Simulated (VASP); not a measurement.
Given:

```
AlInSb2
1.0
    0.00257     6.33854     6.33854
    6.34112     0.00000     6.34111
    3.17056     3.17056     0.00000
In Sb Al
2 4 2
Cartesian
  0.00932   6.33179   6.33178
  3.17988   6.33179   9.50234
  1.53303   1.63753   1.63753
  4.70359   1.63753   4.80808
  1.63808   4.70304   4.70304
  4.80864   4.70304   7.87359
  9.50760   6.34519   9.51575
  6.33704   6.34519   6.34519
```

Computed with PBEsol GGA, VASP's PBE PAW potentials (set 64) (plane waves; VASP 6.6.1). Run with 400 eV cut-off, 4×4×7 Γ-centred mesh, tetrahedra with Blöchl corrections, potentials In_d Sb Al.

The cores are frozen, which limits the accuracy of field gradients.

Give the largest principal component Vzz of the electric field gradient (V/Å²) at each nucleus, to the nearest whole number.

```tsv
atom	Vzz
In1	8
In2	8
Sb3	-23
Sb4	-23
Sb5	29
Sb6	29
Al7	-2
Al8	-2
```

Every atom lies on a threefold axis, so the asymmetry η is zero by symmetry. The k-mesh doesn't keep that symmetry, and the run gives a small spurious η, so the values of Vzz are approximate too.

The structure was generated: Al2In2Sb4 was put into an ordered model structure (R3m), which need not be its known phase. It was relaxed first.
